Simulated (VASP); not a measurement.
A 71-atom supercell of GaN (wurtzite) holds Ge on the Ga site with a neighbouring N vacancy in charge state +0. Two states are compared, one without spin polarisation (0 μB) and one with the total moment held at 2 μB, each as a single HSE06 calculation at its own fixed geometry from PBE. These are HSE06 screened hybrid, VASP's PBE PAW potentials (set 64) (plane waves; VASP) values and carry that method's errors. Run with PREC = Normal, LREAL = Auto, ISYM = 0, EDIFF = 1E-5, 400 eV cut-off, 1×1×1 Γ-centred mesh, Gaussian smearing of 0.050 eV, potentials Ga N Ge.

The supercell is sampled at Γ alone, which is coarse: total energies, pressure and levels can be off, energies of defects by several tenths of an eV.

**Question.** Which spin state lies lower, and by how much?

**Answer.** The state with 0 μB lies lower, by 0.04 eV. That is within the error of the method and of the Γ-only sampling, so the order of the two states isn't settled.

The cell is a supercell with a defect, built from GaN (wurtzite). The cell's shape and the atoms' positions come from PBE, and nothing was relaxed with HSE06.
